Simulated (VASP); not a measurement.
# Ta2Ge with PBEsol: from relaxation to properties, part 2 of 5

What structure does Ta2Ge take at this level, and what are its properties? The cell is generated by rule, not measured, and may not be a known phase.

VASP 6.6.1, plane waves and PAW; the level of theory is named at each step.

Still holding for the runs below: The k-mesh is coarse for a metal.

So far. Step 3 (Relaxing cell and atoms (PBEsol)): It ends with a largest force of 0.003 eV/Å and a pressure of 0.01 GPa.

### Step 4. Single point with fields (PBEsol)

Level of this step: PBEsol; plane waves and PAW (Ta_pv, Ge_d); invented cell (VASP).

The relaxed cell gets a fresh self-consistent run, on a basis set for its own volume, to fix the density and to check the remaining stress.

Input file INCAR:

```
SYSTEM = Ta2Ge
PREC = Accurate
ENCUT = 410
EDIFF = 1E-06
NELM = 100
ISMEAR = -1
SIGMA = 0.05
LREAL = .FALSE.
ALGO = Normal
GGA = PS
NBANDS = 24
LORBIT = 11
LWAVE = .FALSE.
LCHARG = .TRUE.
ISIF = 2
LELF = .TRUE.
LVHAR = .TRUE.
```

Input file POSCAR:

```
Ta2Ge
1.0
    2.7236275156      0.0000000000      0.0000000000
    0.0000000000      2.7236275156      0.0000000000
    0.0000000000      0.0000000000      7.8794908950
Ta Ge
2 1
Direct
    0.5000000000      0.5000000000      0.1720717401
    0.5000000000      0.5000000000      0.8279282599
    0.5000000000      0.5000000000      0.5000000000
```

Input file KPOINTS:

```
Automatic mesh
0
Gamma
10 10 4
0 0 0
```

PAW data sets: Ta_pv and Ge_d (PBE family, release 64).

Run with:

```
$ mpirun -np 1 vasp_std
```

The log of the run:

```text
[... set-up lines as in an earlier step ...]
 entering main loop
       N       E                     dE             d eps       ncg     rms          rms(c)
DAV:   1     0.281955806982E+03    0.28196E+03   -0.17468E+04  3464   0.261E+03
DAV:   2    -0.299225835461E+01   -0.28495E+03   -0.27718E+03  3296   0.582E+02
DAV:   3    -0.277064701300E+02   -0.24714E+02   -0.24388E+02  3624   0.122E+02
DAV:   4    -0.284578517112E+02   -0.75138E+00   -0.74184E+00  3568   0.219E+01
DAV:   5    -0.284754706876E+02   -0.17619E-01   -0.17616E-01  3864   0.349E+00    0.175E+01
DAV:   6    -0.278229473730E+02    0.65252E+00   -0.94737E-01  3504   0.678E+00    0.866E+00
DAV:   7    -0.276442175488E+02    0.17873E+00   -0.56547E-01  3408   0.576E+00    0.773E-01
DAV:   8    -0.276409499042E+02    0.32676E-02   -0.39041E-02  3680   0.132E+00    0.381E-01
DAV:   9    -0.276396191075E+02    0.13308E-02   -0.40280E-03  3584   0.522E-01    0.138E-01
DAV:  10    -0.276395381803E+02    0.80927E-04   -0.64023E-04  3664   0.193E-01    0.369E-02
DAV:  11    -0.276395373135E+02    0.86683E-06   -0.46174E-05  3872   0.648E-02    0.175E-02
DAV:  12    -0.276395364545E+02    0.85900E-06   -0.31230E-06  3064   0.170E-02
   1 F= -.27639536E+02 E0= -.27631947E+02  d E =-.151780E-01
```

Wall time 48 s (1 MPI rank of Intel Xeon 6975P-C (Granite Rapids), shared host); peak memory 0.18 GiB.

OUTCAR, selected parts (step 4):

```text
  LATTYP: Found a simple tetragonal cell.
 ALAT       =     2.7236275156
 C/A-ratio  =     2.8930133984

The static configuration has the point symmetry D_4h.

 Found     63 irreducible k-points:

   ENCUT  =  410.0 eV  30.13 Ry    5.49 a.u.   4.50  4.50 13.01*2*pi/ulx,y,z

   NELECT =      36.0000    total number of electrons

 E-fermi :   5.2476

 k-point     1 :       0.0000    0.0000    0.0000
  band No.  band energies     occupation
    ...
     14      -0.4984      2.00000
     15       2.3815      2.00000
     16       2.6937      2.00000
     17       3.1978      2.00000
     18       3.4952      2.00000
     19       7.9945      0.00000
     20       7.9945      0.00000
     21       9.0779      0.00000
     22      10.0257      0.00000
     23      10.0257      0.00000
    ...

 k-point     2 :       0.1000    0.0000    0.0000
  band No.  band energies     occupation
    ...
     14      -0.2289      2.00000
     15       2.5907      2.00000
     16       2.9416      2.00000
     17       3.4982      2.00000
     18       3.5597      2.00000
     19       6.8522      0.00000
     20       8.0671      0.00000
     21       9.3598      0.00000
     22       9.7119      0.00000
     23      10.0721      0.00000
    ...

  Total        0.0312011      0.0312011      0.0425203      0.0000000     -0.0000000      0.0000000
  in kB        0.8552387      0.8552387      1.1655023      0.0000000     -0.0000000      0.0000000
  external PRESSURE =       0.9586599 kB  Pullay stress =       0.0000000 kB

  energy-cutoff  :      410.00
  volume of cell :       58.45
      direct lattice vectors                 reciprocal lattice vectors
     2.723627516  0.000000000  0.000000000     0.367157401  0.000000000  0.000000000
     0.000000000  2.723627516  0.000000000     0.000000000  0.367157401  0.000000000
     0.000000000  0.000000000  7.879490895     0.000000000  0.000000000  0.126911753

 POSITION                                       TOTAL-FORCE (eV/Angst)
 -----------------------------------------------------------------------------------
      1.36181      1.36181      1.35584         0.000000      0.000000     -0.003078
      1.36181      1.36181      6.52365         0.000000      0.000000      0.003078
      1.36181      1.36181      3.93975         0.000000      0.000000      0.000000
 -----------------------------------------------------------------------------------
    total drift:                                0.000000      0.000000      0.000000

  FREE ENERGIE OF THE ION-ELECTRON SYSTEM (eV)
  ---------------------------------------------------
  free  energy   TOTEN  =       -27.6395364545 eV

  energy  without entropy=      -27.6243584671  energy(sigma->0) =      -27.63194746

[... 5 parts as in an earlier step ...]

[... 6 further parts left out ...]
```

Numbers from this step:

```
SCF cycles : 12
pressure   : 0.09587 GPa
```

Valence electrons inside each PAW sphere by angular momentum. Sphere charges, by row:

| atom | s (e) | p (e) | d (e) | tot (e) |
| --- | --- | --- | --- | --- |
| Ta1 | 0.404 | 6.111 | 2.471 | 8.986 |
| Ta2 | 0.404 | 6.111 | 2.471 | 8.986 |
| Ge3 | 1.197 | 1.139 | 10.04 | 12.37 |

Electrostatic potential energy in the ac plane at fractional y = 0.500, with atoms of Ta and Ge within 0.2 Å of it. With pseudopotentials it is smooth inside the atoms' cores, unlike the true potential.

Ten even steps from '_' (-52 eV) to '@' (2 eV), each cell a mean:
```
@@@@@@@@%%%%######%%%%@@@@@@
@@@@%%%%####******####%%%%@@
@@%%####****++++++****####%%
%%%%##****++======++****##%%
%%%%##****++++++++++****##%%
@@%%%%##******++******##%%%%
@@@@@@%%##############%%@@@@
@@@@@@@@%%%%%%%%%%%%%%@@@@@@
@@@@@@@@@@%%%%%%%%%%@@@@@@@@
@@@@@@%%**++------++**%%@@@@
@@@@%%**--..______..--**%%@@
@@@@##==..__________..==##@@
@@@@%%++::__________::++%%@@
@@@@@@##++--::::::--++##@@@@
@@@@@@@@%%##******##%%@@@@@@
@@@@@@@@@@%%%%%%%%%%@@@@@@@@
@@@@@@%%%%##########%%%%@@@@
@@@@%%####**********####%%@@
%%%%####**++++++++++**####%%
%%%%##****++======++****##%%
%%%%####**++++++++++**####%%
@@@@%%####**********####%%@@
@@@@@@%%%%##########%%%%@@@@
@@@@@@@@@@%%%%%%%%%%@@@@@@@@
```
Columns run along a (2.7 Å; values clipped at the 3rd and 97th percentile), rows up along c (7.9 Å). Atoms in or near the plane, at fractional coordinates: Ta at (0.50, 0.17), Ta at (0.50, 0.83), Ge at (0.50, 0.50).

ELF in the ac plane at fractional y = 0.500, with atoms of Ta and Ge within 0.2 Å of it. It is the smooth field of the valence electrons, not physical close to the nuclei.

Ten even steps from '0' (0.01) to '9' (0.63), each cell a mean:
```
88644556554468
75435678765345
65566533356655
66797200027976
66787300037876
65456655566545
54223578753224
44445677765444
55688999998865
66778888888776
77777544457777
77775236325777
77776333336777
67778776778777
56788999998876
55567788877655
44333577753334
54335678765334
65676421246765
66797200027976
65676310136765
65445677765445
87544567654457
99765555555679
```
Columns run along a (2.7 Å), rows up along c (7.9 Å). Atoms in or near the plane, at fractional coordinates: Ta at (0.50, 0.17), Ta at (0.50, 0.83), Ge at (0.50, 0.50).

Valence density in the ac plane at fractional y = 0.500, with atoms of Ta and Ge within 0.2 Å of it. It is the smooth field of the valence electrons, not physical close to the nuclei.

Ten steps, logarithmic in the rise over the least value, from '_' (0 e/Å³) to '@' (18 e/Å³), each cell a mean:
```
______....::::::::::....____
__....::--==========--::....
....::--==++******++==--::..
..::--==++**********++==--::
..::::==++**********++==::::
......--==++++**++++==--....
______..::----==----::..____
________....::::::....______
________..::::::::::..______
____....::==++++++==::....__
__....::++##%%%%%%##++::....
......==**%%@@@@@@%%**==....
__....--**%%@@@@@@%%**--....
____..::--++**##**++--::..__
______....::------::....____
________....::::::....______
______....::------::....____
____..::--==++++++==--::..__
....::==++**********++==::..
..::--==++**********++==--::
....::==++**********++==::..
......::--==++++++==--::....
______....::------::....____
________..............______
```
Columns run along a (2.7 Å), rows up along c (7.9 Å). Atoms in or near the plane, at fractional coordinates: Ta at (0.50, 0.17), Ta at (0.50, 0.83), Ge at (0.50, 0.50).

In this run the pressure is 0.10 GPa, small enough to go on.

### Step 5. Band structure (PBEsol)

Levels along the symmetry lines show where the bands peak and cross; KPOINTS_OPT computes them in the converged potential.

Input file INCAR:

```
SYSTEM = Ta2Ge
PREC = Accurate
ENCUT = 410
EDIFF = 1E-06
NELM = 100
ISMEAR = -1
SIGMA = 0.05
LREAL = .FALSE.
ALGO = Normal
GGA = PS
NBANDS = 31
LORBIT = 11
LWAVE = .FALSE.
LCHARG = .FALSE.
```

POSCAR is that of step 4.

KPOINTS is that of step 4.

Input file KPOINTS_OPT:

```
Line mode
16
Line-mode
Reciprocal
  0.00000000   0.00000000   0.00000000 GAMMA
  0.00000000   0.50000000   0.00000000 X

  0.00000000   0.50000000   0.00000000 X
  0.50000000   0.50000000   0.00000000 M

  0.50000000   0.50000000   0.00000000 M
  0.00000000   0.00000000   0.00000000 GAMMA

  0.00000000   0.00000000   0.00000000 GAMMA
  0.00000000   0.00000000   0.50000000 Z

  0.00000000   0.00000000   0.50000000 Z
  0.00000000   0.50000000   0.50000000 R

  0.00000000   0.50000000   0.50000000 R
  0.50000000   0.50000000   0.50000000 A

  0.50000000   0.50000000   0.50000000 A
  0.00000000   0.00000000   0.50000000 Z

  0.00000000   0.50000000   0.00000000 X
  0.00000000   0.50000000   0.50000000 R

  0.50000000   0.50000000   0.00000000 M
  0.50000000   0.50000000   0.50000000 A
```

Run with:

```
$ mpirun -np 1 vasp_std
```

The log of the run:

```text
[... set-up lines as in an earlier step ...]
 entering main loop
       N       E                     dE             d eps       ncg     rms          rms(c)
DAV:   1     0.289959967090E+03    0.28996E+03   -0.16187E+04  4980   0.202E+03
DAV:   2    -0.533209481263E+00   -0.29049E+03   -0.27712E+03  4161   0.518E+02
DAV:   3    -0.277188332078E+02   -0.27186E+02   -0.26675E+02  4615   0.101E+02
DAV:   4    -0.284643475984E+02   -0.74551E+00   -0.74472E+00  4499   0.177E+01
DAV:   5    -0.284757037777E+02   -0.11356E-01   -0.11355E-01  4818   0.243E+00    0.175E+01
DAV:   6    -0.278230648798E+02    0.65264E+00   -0.67186E-01  4503   0.524E+00    0.864E+00
DAV:   7    -0.276447963515E+02    0.17827E+00   -0.42747E-01  4613   0.446E+00    0.785E-01
DAV:   8    -0.276410261534E+02    0.37702E-02   -0.29845E-02  4640   0.108E+00    0.398E-01
DAV:   9    -0.276396293411E+02    0.13968E-02   -0.30120E-03  4808   0.401E-01    0.139E-01
DAV:  10    -0.276395367323E+02    0.92609E-04   -0.53701E-04  4765   0.153E-01    0.358E-02
DAV:  11    -0.276395379388E+02   -0.12064E-05   -0.27790E-05  5206   0.448E-02    0.171E-02
DAV:  12    -0.276395364341E+02    0.15047E-05   -0.22720E-06  4022   0.148E-02    0.256E-03
DAV:  13    -0.276395363786E+02    0.55433E-07   -0.41893E-07  2639   0.761E-03
   1 F= -.27639536E+02 E0= -.27631947E+02  d E =-.151786E-01
 Start KPOINTS_OPT (optional k-point list driver)
k-point batch [1-63\144]
       N       E                     dE             ncg
DAV:   1    -0.111727352996E+05   -0.57914E+05     4968
DAV:   2    -0.303002889564E+05   -0.19128E+05     4075
DAV:   3    -0.321106712149E+05   -0.18104E+04     4670
DAV:   4    -0.321629880721E+05   -0.52317E+02     4400
DAV:   5    -0.321638540651E+05   -0.86599E+00     5108
DAV:   6    -0.321638760233E+05   -0.21958E-01     4447
DAV:   7    -0.321638769823E+05   -0.95894E-03     5409
DAV:   8    -0.321638769995E+05   -0.17204E-04     3946
DAV:   9    -0.321638770002E+05   -0.68020E-06     3125
[...]
k-point batch [127-144\144]
       N       E                     dE             ncg
DAV:   1     0.497430917980E+05   -0.32264E+05     1434
DAV:   2     0.445621826264E+05   -0.51809E+04     1145
DAV:   3     0.440835704930E+05   -0.47861E+03     1354
DAV:   4     0.440705182953E+05   -0.13052E+02     1222
DAV:   5     0.440702845004E+05   -0.23379E+00     1381
DAV:   6     0.440702783513E+05   -0.61491E-02     1263
DAV:   7     0.440702781007E+05   -0.25061E-03     1497
DAV:   8     0.440702780965E+05   -0.41607E-05     1100
DAV:   9     0.440702780963E+05   -0.23832E-06      804
```

Elapsed: 2.3 min, on 1 MPI rank; peak memory 0.23 GiB.

Parts of OUTCAR (step 5):

```text
   k-points           NKPTS =     63   k-points in BZ     NKDIM =     63   number of bands    NBANDS=     31

   NELECT =      36.0000    total number of electrons

 E-fermi :   5.2476

 k-point     1 :       0.0000    0.0000    0.0000
  band No.  band energies     occupation
    ...
     14      -0.4984      2.00000
     15       2.3815      2.00000
     16       2.6938      2.00000
     17       3.1978      2.00000
     18       3.4953      2.00000
     19       7.9945      0.00000
     20       7.9945      0.00000
     21       9.0780      0.00000
     22      10.0258      0.00000
     23      10.0258      0.00000
    ...

  Total       -0.0048725     -0.0048725      0.0095024      0.0000000     -0.0000000      0.0000000
  in kB       -0.1335585     -0.1335585      0.2604650      0.0000000     -0.0000000      0.0000000
  external PRESSURE =      -0.0022173 kB  Pullay stress =       0.0000000 kB

 POSITION                                       TOTAL-FORCE (eV/Angst)
 -----------------------------------------------------------------------------------
      1.36181      1.36181      1.35584         0.000000      0.000000     -0.003249
      1.36181      1.36181      6.52365         0.000000      0.000000      0.003249
      1.36181      1.36181      3.93975         0.000000      0.000000     -0.000000
 -----------------------------------------------------------------------------------
    total drift:                                0.000000      0.000000      0.000000

  FREE ENERGIE OF THE ION-ELECTRON SYSTEM (eV)
  ---------------------------------------------------
  free  energy   TOTEN  =       -27.6395363786 eV

  energy  without entropy=      -27.6243577680  energy(sigma->0) =      -27.63194707

[... 8 parts as in an earlier step ...]

[... 8 further parts left out ...]
```

Spin-orbit coupling is off here; with elements this heavy it splits and shifts levels by tenths of an eV or more.

This step gave:

- SCF cycles: 13
- bands: 31
- pressure: -2.22e-4 GPa

Electronic bands along the path, in eV, zero at the Fermi level; # counts the bands kept:

| point | #4 | #5 | #6 | #7 | #8 | #9 | #10 | #11 |
| --- | --- | --- | --- | --- | --- | --- | --- | --- |
| Γ | -2.87 | -2.55 | -2.05 | -1.75 | 2.75 | 2.75 | 3.83 | 4.78 |
| 0.53 of the way | -2.27 | -1.95 | -1.05 | -0.18 | 0.18 | 1.60 | 2.11 | 3.18 |
| X | -2.53 | -2.42 | -1.25 | -1.01 | -0.25 | 2.41 | 2.48 | 2.89 |
| 0.47 of the way | -1.45 | -1.05 | -0.89 | -0.64 | 0.14 | 0.48 | 1.21 | 1.53 |
| M | -2.82 | -2.82 | -0.16 | -0.16 | 0.59 | 0.59 | 0.76 | 1.61 |
| 0.53 of the way | -1.34 | -0.59 | -0.32 | -0.06 | 0.65 | 0.66 | 2.22 | 2.64 |
| Γ | -2.87 | -2.55 | -2.05 | -1.75 | 2.75 | 2.75 | 3.83 | 4.78 |
| 0.47 of the way | -3.15 | -2.55 | -2.05 | -1.46 | 2.82 | 2.82 | 3.73 | 4.57 |
| Z | -3.54 | -2.55 | -2.05 | -1.15 | 2.93 | 2.93 | 3.59 | 4.32 |
| 0.47 of the way | -2.98 | -1.95 | -0.85 | -0.78 | 0.90 | 2.09 | 2.85 | 3.24 |
| R | -3.45 | -1.82 | -1.82 | 0.51 | 1.07 | 2.25 | 2.48 | 2.89 |
| 0.47 of the way | -2.55 | -1.89 | -0.77 | -0.20 | 0.71 | 0.92 | 1.63 | 2.71 |
| A | -2.28 | -2.28 | -1.75 | -1.75 | -1.35 | 2.44 | 2.44 | 4.49 |
| 0.53 of the way | -1.41 | -1.09 | -0.12 | -0.03 | 0.63 | 1.57 | 1.64 | 2.21 |
| Z | -3.54 | -2.55 | -2.05 | -1.15 | 2.93 | 2.93 | 3.59 | 4.32 |
| jump to X | -2.53 | -2.42 | -1.25 | -1.01 | -0.25 | 2.41 | 2.48 | 2.89 |
| 0.47 of the way | -3.02 | -2.10 | -1.48 | -0.56 | 0.93 | 1.97 | 2.48 | 2.89 |
| R | -3.45 | -1.82 | -1.82 | 0.51 | 1.07 | 2.25 | 2.48 | 2.89 |
| jump to M | -2.82 | -2.82 | -0.16 | -0.16 | 0.59 | 0.59 | 0.76 | 1.61 |
| 0.53 of the way | -2.62 | -2.62 | -1.12 | -1.12 | -0.70 | 1.71 | 1.71 | 3.70 |
| A | -2.28 | -2.28 | -1.75 | -1.75 | -1.35 | 2.44 | 2.44 | 4.49 |

Of the projections kept (Ta, Ge), the largest for each band there; the rest of the weight can lie on other orbitals:

| point | #4 | #5 | #6 | #7 | #8 | #9 | #10 | #11 |
| --- | --- | --- | --- | --- | --- | --- | --- | --- |
| Γ | Ta 0.73 | Ta 1.00 | Ta 1.00 | Ta 0.98 | Ta 0.96 | Ta 0.96 | Ta 0.67 | Ta 0.98 |
| X | Ta 0.81 | Ta 0.79 | Ta 0.93 | Ta 0.71 | Ta 0.93 | Ta 0.81 | Ta 1.00 | Ta 1.00 |
| M | Ta 0.57 | Ta 0.57 | Ta 0.56 | Ta 0.56 | Ta 0.95 | Ta 0.95 | Ge 0.51 | Ta 0.79 |
| Γ | Ta 0.73 | Ta 1.00 | Ta 1.00 | Ta 0.98 | Ta 0.96 | Ta 0.96 | Ta 0.67 | Ta 0.98 |
| Z | Ta 0.71 | Ta 1.00 | Ta 1.00 | Ta 0.92 | Ta 0.99 | Ta 0.99 | Ta 0.76 | Ta 0.88 |
| R | Ta 0.98 | Ta 0.89 | Ta 0.99 | Ta 0.88 | Ta 0.85 | Ta 0.63 | Ta 1.00 | Ta 1.00 |

There is no gap at this level.

[end of part 2 of 5]

[Lines on the potential files, build, host, timing and source positions are cut from VASP's logs without a mark.]

[Logs are printed without paths, hosts, clocks, repeated set-up lines and the standing remarks that a program may print on its own settings, such as how far it seeks lower states.]

[Hosts, paths, dates, database ids (printed as entryN), source tags and the programs' standing remarks are cut or masked in the printed files.]

[A measured line is paired with the nearest computed mode of its activity, which favours agreement.]

[In band tables of VASP the shares of atoms and orbitals are scaled to a sum of 1 inside the atoms' spheres.]
